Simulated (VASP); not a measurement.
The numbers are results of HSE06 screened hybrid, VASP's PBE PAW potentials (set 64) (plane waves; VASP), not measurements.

Input for VASP

**INCAR**
```
SYSTEM = Hf32O63
PREC = Normal; ENCUT = 400; LREAL = Auto
LASPH = .TRUE.; ISYM = 0; NELECT = 504.0
EDIFF = 1E-5; NELM = 50; NELMIN = 4
ALGO = Normal; LMAXMIX = 6
ISMEAR = 0; SIGMA = 0.05
GGA = PE; LHFCALC = .TRUE.; AEXX = 0.25
HFSCREEN = 0.2; PRECFOCK = Fast
ISIF = 0
LWAVE = .FALSE.; LCHARG = .FALSE.
```

File POSCAR:
```
Hf32O63
10.474360
  0.9805492568   0.0000000000  -0.0013620543
  0.0000000000   0.9910518727   0.0000000000
 -0.1700388041   0.0000000000   0.9999999794
Hf O
32 63
Cart
  0.0766696192   0.2236693641   0.3528052649
  0.3285645337   0.2674543049   0.1464630344
  0.2837434546   0.4836170796   0.3820465734
  0.1165433063   0.0199530653   0.1033041262
 -0.0146934446   0.2268385744   0.8567546619
  0.2324993426   0.2529861641   0.6559205385
  0.2014150690   0.4753847397   0.8965778878
  0.0301298697   0.0170115986   0.6011850109
  0.0722114251   0.7236103018   0.3519647385
  0.3298696598   0.7651017869   0.1444065867
  0.2872424409   0.9675191731   0.3956620956
  0.1154195620   0.5172815112   0.1004062145
 -0.0088034954   0.7226324462   0.8529719468
  0.2458867511   0.7626984346   0.6457292875
  0.2031609486   0.9675032300   0.8973707210
  0.0343858294   0.5176177184   0.6051343090
  0.5640385899   0.2269251374   0.3529359696
  0.8198697439   0.2672802703   0.1452884065
  0.7809993309   0.4720155395   0.3935346194
  0.6080569976   0.0229485876   0.1021572839
  0.4807363347   0.2300426148   0.8503072029
  0.7366506609   0.2673048695   0.6446754198
  0.6925330392   0.4742047310   0.8975040192
  0.5224437173   0.0215198802   0.6009834375
  0.5640950273   0.7208061712   0.3535808064
  0.8179619041   0.7643033277   0.1452303245
  0.7747211714   0.9699700785   0.3932985631
  0.6073710541   0.5156586249   0.1037614869
  0.4795750977   0.7212176497   0.8546513564
  0.7378762565   0.7694201109   0.6473244245
  0.6902380555   0.9701160923   0.8957463024
  0.5439010436   0.5258144894   0.6075138779
  0.1705017194   0.3707414419   0.5014381122
  0.2672134572   0.1273633731   0.0103957341
  0.2262593303   0.1195613197   0.2609833828
  0.1769709225   0.3764749829   0.2395688484
  0.0048791914   0.1637172018   0.1753675044
  0.4000147777   0.3342717471   0.3314119943
  0.4455013909   0.4061879332   0.0726874084
 -0.0396907765   0.0826400148   0.4211949456
  0.0510062729   0.3680360343   0.9905087396
  0.1795211991   0.1237459624   0.5099394242
  0.1394819706   0.1187714314   0.7613989854
  0.0892458027   0.3730215056   0.7419190348
 -0.0804738179   0.1628648457   0.6737611668
  0.3231686662   0.3471485173   0.8072578342
 -0.1265645682   0.0838212963   0.9248647620
  0.1357239595   0.8612216026   0.4895033154
  0.2683813435   0.6235165559   0.0085414125
  0.2234355242   0.6173863724   0.2546918739
  0.1793980390   0.8701442852   0.2387962406
  0.0018119684   0.6598439241   0.1722018581
  0.3993288494   0.8226154142   0.3277386985
  0.4457755493   0.9057185158   0.0748926023
 -0.0332896606   0.5744633456   0.4222142485
  0.0518983835   0.8636847739   0.9892736477
  0.1874171236   0.6218400367   0.5077388656
  0.1418192595   0.6147107625   0.7589889015
  0.0957776109   0.8700745680   0.7391109328
 -0.0786885542   0.6609038031   0.6716315861
  0.3179342440   0.8272019266   0.8246643839
  0.3585111285   0.9068607954   0.5774758938
 -0.1238761521   0.5791521612   0.9215840997
  0.6262587845   0.3705627605   0.4905296856
  0.7578331155   0.1280771275   0.0083825354
  0.7153905088   0.1196551570   0.2579882532
  0.6714782253   0.3736077670   0.2395968469
  0.4924760886   0.1637853210   0.1739731125
  0.8952484360   0.3308098063   0.3265942299
  0.9328318122   0.4111481021   0.0755513635
  0.4514626023   0.0814810291   0.4205695511
  0.5404385374   0.3676358398   0.9878408565
  0.6731968530   0.1285026263   0.5081268743
  0.6272789421   0.1219831755   0.7583566338
  0.5850228548   0.3792913087   0.7371181175
  0.4098683075   0.1750096307   0.6627983224
  0.8028552566   0.3293712125   0.8267302052
  0.8517669019   0.4104491228   0.5751436878
  0.3635045696   0.0902365294   0.9199936449
  0.6249252072   0.8636050995   0.4892183685
  0.7573274416   0.6223398737   0.0097658538
  0.7146095138   0.6146516784   0.2611081259
  0.6653875007   0.8694395859   0.2393272520
  0.4888832093   0.6522608534   0.1794902372
  0.8885480717   0.8253986196   0.3264840768
  0.9316453632   0.9075038955   0.0763611168
  0.4495027937   0.5707493850   0.4361619315
  0.5398853144   0.8637135186   0.9888924541
  0.6792553634   0.6259141603   0.5105412978
  0.6364134547   0.6197920471   0.7606478869
  0.5840259116   0.8716070614   0.7387176575
  0.4072208766   0.6467614624   0.6760099610
  0.8085183482   0.8297233102   0.8255022092
  0.8473332266   0.9089402406   0.5735965495
  0.3632195377   0.5834201075   0.9280345886
```

KPOINTS:
```
Automatic mesh
0
Gamma
1 1 1
0 0 0
```

POTCAR, in this order: Hf O (PBE.64 set). Program: vasp_gam. Read from the step before: WAVECAR.

Output of the run:

OSZICAR:
```
       N       E                     dE             d eps       ncg     rms          rms(c)
DAV:   1    -0.117045325411E+04   -0.11705E+04   -0.41522E+01   648   0.114E+01    0.267E+01
DAV:   2    -0.117040957457E+04    0.43680E-01   -0.17783E+00   832   0.214E+00    0.218E+01
DAV:   3    -0.117028899344E+04    0.12058E+00   -0.43432E-01   664   0.942E-01    0.143E+01
DAV:   4    -0.117026534515E+04    0.23648E-01   -0.47220E-02   696   0.383E-01    0.893E+00
DAV:   5    -0.117025658326E+04    0.87619E-02   -0.12383E-02   696   0.221E-01    0.546E+00
DAV:   6    -0.117025483464E+04    0.17486E-02   -0.30753E-03   696   0.109E-01    0.334E+00
DAV:   7    -0.117025446235E+04    0.37229E-03   -0.78626E-04   760   0.497E-02    0.206E+00
DAV:   8    -0.117025446236E+04   -0.15021E-07   -0.25672E-04   736   0.316E-02    0.127E+00
DAV:   9    -0.117025451817E+04   -0.55804E-04   -0.54118E-05   672   0.160E-02    0.773E-01
DAV:  10    -0.117025456442E+04   -0.46256E-04   -0.15117E-05   432   0.933E-03    0.467E-01
DAV:  11    -0.117025459660E+04   -0.32173E-04   -0.81878E-06   384   0.592E-03    0.284E-01
DAV:  12    -0.117025461687E+04   -0.20272E-04   -0.25363E-06   424   0.335E-03    0.173E-01
DAV:  13    -0.117025462940E+04   -0.12533E-04   -0.14551E-06   384   0.259E-03    0.106E-01
DAV:  14    -0.117025463700E+04   -0.76042E-05   -0.61386E-07   352   0.168E-03
   1 F= -.11702546E+04 E0= -.11702546E+04  d E =-.321438E-12
```

**OUTCAR**
```
------------------------ aborting loop because EDIFF is reached ----------------------------------------
  volume of cell :     1116.47
      direct lattice vectors                 reciprocal lattice vectors
    10.270625914  0.000000000 -0.014266647     0.097388052  0.000000000  0.016559748
     0.000000000 10.380634093  0.000000000     0.000000000  0.096333229  0.000000000
    -1.781047648  0.000000000 10.474359784     0.000132648  0.000000000  0.095493784
 POSITION                                       TOTAL-FORCE (eV/Angst)
 -----------------------------------------------------------------------------------
      0.80307      2.34279      3.69541        -0.242906     -0.154963     -0.223003
      3.44150      2.80141      1.53411         0.189395     -0.033132      0.040969
      2.97203      5.06558      4.00169         0.040359      0.040521     -0.147986
      1.22072      0.20900      1.08204        -0.227132      0.051919     -0.093197
     -0.15390      2.37599      8.97396        -0.234402     -0.046664     -0.081626
      2.43528      2.64987      6.87035         0.031466     -0.180458      0.173575
      2.10969      4.97935      9.39108         0.166762      0.045011      0.119694
      0.31559      0.17819      6.29703        -0.239998     -0.022523     -0.121195
      0.75637      7.57935      3.68661        -0.229370      0.002382     -0.125051
      3.45517      8.01395      1.51257         0.145646      0.012532      0.077326
      3.00868     10.13414      4.14431         0.180893     -0.030132      0.065968
      1.20895      5.41819      1.05169        -0.225274      0.046333     -0.121815
     -0.09221      7.56911      8.93434        -0.188724     -0.010369     -0.105911
      2.57551      7.98878      6.76360         0.141421      0.075391      0.120518
      2.12798     10.13398      9.39938         0.163920     -0.054129      0.088852
      0.36017      5.42171      6.33839        -0.230250      0.100485     -0.041473
      5.90794      2.37690      3.69678        -0.170758     -0.090374     -0.134601
      8.58761      2.79959      1.52180         0.203675      0.006513      0.094686
      8.18047      4.94406      4.12202         0.217615     -0.031676      0.064526
      6.36901      0.24037      1.07003        -0.182644      0.030168     -0.065943
      5.03541      2.40955      8.90642        -0.115468     -0.038048     -0.045485
      7.71594      2.79985      6.75256         0.206598     -0.004158      0.103358
      7.25384      4.96699      9.40078         0.228543     -0.031108      0.134847
      5.47226      0.22541      6.29492        -0.153928     -0.002223     -0.140362
      5.90853      7.54998      3.70353        -0.113649      0.076515     -0.167421
      8.56763      8.00559      1.52119         0.231905      0.026970      0.101539
      8.11471     10.15982      4.11955         0.191537     -0.035693      0.084549
      6.36182      5.40119      1.08684        -0.174548      0.016963     -0.115816
      5.02324      7.55429      8.95193        -0.200691      0.010871     -0.033462
      7.72878      8.05918      6.78031         0.234104      0.070100      0.106514
      7.22980     10.16135      9.38237         0.205749     -0.022608      0.126136
      5.69702      5.50757      6.36332         0.111877      0.227567     -0.020955
      1.78590      3.88328      5.25224         0.103426      0.021776      0.012763
      2.79889      1.33405      0.10889        -0.125741      0.028365      0.012982
      2.36992      1.25233      2.73363        -0.138632      0.008942      0.018718
      1.85366      3.94333      2.50933         0.175794      0.041534      0.045406
      0.05111      1.71483      1.83686         0.055208      0.034054      0.089957
      4.18990      3.50128      3.47133        -0.056909      0.021353     -0.067160
      4.66634      4.25456      0.76135        -0.069700      0.046488     -0.070095
     -0.41574      0.86560      4.41175         0.063768     -0.002143      0.081298
      0.53426      3.85494     10.37495         0.122816     -0.009567      0.000517
      1.88037      1.29616      5.34129        -0.128010      0.032249      0.049148
      1.46098      1.24405      7.97517        -0.033055      0.087458     -0.072230
      0.93479      3.90716      7.77113         0.173598     -0.044078      0.009142
     -0.84291      1.70591      7.05722         0.029789      0.046466      0.065385
      3.38498      3.63616      8.45551        -0.124164     -0.101177     -0.104489
     -1.32568      0.87797      9.68737         0.065772     -0.005556      0.062316
      1.42162      9.02075      5.12723         0.133680     -0.017500     -0.004709
      2.81112      6.53094      0.08947        -0.124590      0.005478     -0.013803
      2.34034      6.46673      2.66773        -0.067170     -0.092447      0.071408
      1.87908      9.11420      2.50124         0.133445      0.004570      0.003915
      0.01898      6.91144      1.80370         0.045043      0.014923      0.085917
      4.18271      8.61637      3.43285        -0.025810     -0.012239     -0.075237
      4.66921      9.48682      0.78445        -0.062320      0.026993     -0.088390
     -0.34869      6.01714      4.42242         0.045874      0.007644      0.090966
      0.54360      9.04655     10.36201         0.150939     -0.018178     -0.000572
      1.96307      6.51338      5.31824        -0.116203     -0.018150     -0.015699
      1.48547      6.43870      7.94992        -0.128586     -0.033037     -0.024370
      1.00321      9.11347      7.74171         0.121419     -0.004322     -0.001963
     -0.82421      6.92254      7.03491         0.063105     -0.010244      0.078167
      3.33016      8.66441      8.63783        -0.036383     -0.043787     -0.077813
      3.75517      9.49879      6.04869        -0.037395      0.011672     -0.082948
     -1.29752      6.06625      9.65300         0.033554     -0.046064      0.100880
      6.55966      3.88141      5.13798         0.115917      0.029664      0.037406
      7.93782      1.34153      0.08780        -0.134226      0.008067      0.005887
      7.49326      1.25331      2.70226        -0.127654     -0.019933     -0.003684
      7.03330      3.91330      2.50962         0.116659      0.012371      0.013301
      5.15837      1.71555      1.82226         0.032272      0.047325      0.087941
      9.37715      3.46502      3.42087        -0.049073      0.005231     -0.037963
      9.77082      4.30651      0.79135        -0.036501      0.038592     -0.095042
      4.72878      0.85346      4.40520         0.037136     -0.002492      0.101544
      5.66075      3.85075     10.34700         0.134829     -0.013265     -0.027652
      7.05131      1.34598      5.32230        -0.134400      0.023095      0.003311
      6.57035      1.27770      7.94330        -0.134357      0.015821     -0.010690
      6.12774      3.97283      7.72084         0.105154      0.078053     -0.051066
      4.29311      1.83311      6.94239        -0.079451      0.010367      0.144668
      8.40939      3.44995      8.65947        -0.024887     -0.006729     -0.076725
      8.92171      4.29919      6.02426        -0.045796      0.029407     -0.084284
      3.80748      0.94517      9.63634         0.059404     -0.023805      0.048938
      6.54569      9.04571      5.12425         0.130888     -0.008802      0.008736
      7.93252      6.51861      0.10229        -0.129602      0.008568     -0.002372
      7.48508      6.43808      2.73494        -0.138419     -0.028314      0.006163
      6.96951      9.10682      2.50680         0.154541      0.000090      0.011061
      5.12074      6.83201      1.88005         0.071898      0.052998      0.104626
      9.30697      8.64552      3.41971        -0.015546     -0.022127     -0.083029
      9.75839      9.50552      0.79983        -0.046383      0.010385     -0.077847
      4.70825      5.97823      4.56852        -0.009210     -0.062128      0.122278
      5.65495      9.04685     10.35802         0.135881     -0.018899     -0.003628
      7.11477      6.55605      5.34759        -0.252604     -0.046709      0.064973
      6.66602      6.49193      7.96730        -0.198267     -0.050003     -0.079542
      6.11730      9.12953      7.73759         0.142117      0.015953      0.001563
      4.26538      6.77441      7.08077         0.130222     -0.003431      0.041686
      8.46871      8.69082      8.64661        -0.057323     -0.052228     -0.111191
      8.87527      9.52057      6.00806        -0.023080     -0.003416     -0.040639
      3.80449      6.11095      9.72057         0.065575     -0.057164      0.084113
 -----------------------------------------------------------------------------------
    total drift:                               -0.083970     -0.089036     -0.035580
  FREE ENERGIE OF THE ION-ELECTRON SYSTEM (eV)
  ---------------------------------------------------
  free  energy   TOTEN  =     -1170.2546370046 eV

  energy  without entropy=    -1170.2546370046  energy(sigma->0) =    -1170.25463700
...
```
(Selected blocks of OUTCAR.)

The cell is charged, with a uniform compensating background. The supercell is sampled at Γ alone, which is coarse: total energies, pressure and levels can be off, energies of defects by several tenths of an eV.

The cell is a supercell of monoclinic HfO2 (P2_1/c), the stable phase at ambient conditions, with one oxygen vacancy in charge state +2. The cell's shape comes from a PBE relaxation. The run is not spin-polarised, so no state with unpaired spins was tried.
